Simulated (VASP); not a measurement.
All values below come from PBE GGA, VASP's PBE PAW potentials (set 64) (plane waves; VASP).

A VASP calculation is set up with these files.

### KPOINTS
```
Automatic mesh
0
Gamma
7 7 7
0 0 0
```

**POSCAR**
```
SrCl2
1
    0.0000000000     3.4997450000     3.4997450000
    3.4997450000     0.0000000000     3.4997450000
    3.4997450000     3.4997450000     0.0000000000
Sr Cl
1 2
Direct
 -0.0028860000   0.0010570000   0.0027080000
  0.7412670000   0.7531420000   0.7469650000
  0.2616190000   0.2458020000   0.2503270000
```

**INCAR**
```
LWAVE=.FALSE.
SIGMA=0.01   ! width (eV)
SYSTEM=SrCl2
LMAXMIX=4
PREC=Accurate
ENCUT=300   ! plane-wave cut-off (eV)
GGA=PE   ! PBE
ISIF=2   ! forces and stress, cell fixed
LREAL=.FALSE.
ISMEAR=-1
NELM=100
EDIFF=1E-6   ! SCF stop (eV)
ALGO=Normal   ! blocked Davidson
LASPH=.TRUE.   ! aspherical one-centre terms
LCHARG=.FALSE.
```

POTCAR, in this order: Sr_sv Cl (PBE.64 set). Program: vasp_std.

What will the output report for the number of irreducible k-points (NKPTS), largest plane-wave count, number of space-group operations, FFT grid (NGX, NGY, NGZ)?

The number of irreducible k-points (NKPTS) is 172, the largest plane-wave count is 1023 and the number of space-group operations is 1. The FFT grid (NGX, NGY, NGZ) is 28 × 28 × 28.

The structure comes from a computed database's SrCl2 entry; how it stands against other phases isn't given here. The cell was not relaxed at this level, atoms are displaced from their ideal sites.
